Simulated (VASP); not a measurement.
Level of theory: PBEsol GGA, VASP's PBE PAW potentials (set 64) (plane waves; VASP 6.6.1).

A VASP calculation is set up with these files.

**INCAR**
```
! general
SYSTEM =AlIn3N4
PREC   =Accurate
ENCUT  =520   ! plane-wave cut-off (eV)
LREAL  =F   ! projection in real space or not
LASPH  =T

! electronic loop
EDIFF  =1E-6
NELM   =100   ! most electronic steps
ALGO   =Normal
LMAXMIX=4   ! l cut-off of mixed one-centre charges

! smearing
ISMEAR =0
SIGMA  =0.05   ! width (eV)

! functional
GGA    =PS

! ions
IBRION =2   ! conjugate gradients
NSW    =60
ISIF   =3   ! ions, shape and volume
EDIFFG =-0.02   ! ionic stop

! output
LWAVE  =F
LCHARG =F
```

**KPOINTS**
```
Automatic
0
G
 7 7 2
```

**POSCAR**
```
AlIn3N4
1
    1.7129074505    -2.9668430066    -0.0000000000
    1.7129074505     2.9668430066     0.0000000000
    0.0000000000    -0.0000000000    11.1776136038
In N Al
3 4 1
Direct
  0.6666670000   0.3333330000   0.2630529749
  0.3333330000   0.6666670000   0.0012127555
  0.6666670000   0.3333330000   0.7398816362
  0.6666670000   0.3333330000   0.4586259915
  0.3333330000   0.6666670000   0.1936093742
  0.6666670000   0.3333330000   0.9322809838
  0.3333330000   0.6666670000   0.6713649964
  0.3333330000   0.6666670000   0.5039712876
```

POTCAR, in this order: In_d N Al (PBE.64 set). Program: vasp_std.

The start is already relaxed, so the volume hardly changes. Predict the energy per atom (σ→0).

The energy per atom (σ→0) comes out as -6.212 eV/atom. The volume per atom comes out as 14.22 Å³/atom.

OSZICAR:
```
...
       N       E                     dE             d eps       ncg     rms          rms(c)
DAV:   1    -0.496950734382E+02   -0.83485E-03   -0.49715E-02  1806   0.276E+00    0.261E-01
DAV:   2    -0.496944598296E+02    0.61361E-03   -0.31461E-03  1817   0.796E-01    0.659E-02
DAV:   3    -0.496943508943E+02    0.10894E-03   -0.25957E-04  1651   0.345E-01    0.374E-02
DAV:   4    -0.496943374141E+02    0.13480E-04   -0.71690E-05  1880   0.105E-01    0.274E-02
DAV:   5    -0.496943348644E+02    0.25497E-05   -0.10688E-05  1311   0.235E-02    0.971E-03
DAV:   6    -0.496943341041E+02    0.76031E-06   -0.78519E-07   782   0.218E-02
   2 F= -.49694334E+02 E0= -.49694332E+02  d E =-.953884E-04
```

The structure was generated: AlIn3N4 was put into an ordered model structure (P3m1), which need not be its known phase. This run relaxes it. Symmetry was kept, so distortions that lower it aren't found. The start is the result of an earlier pass.
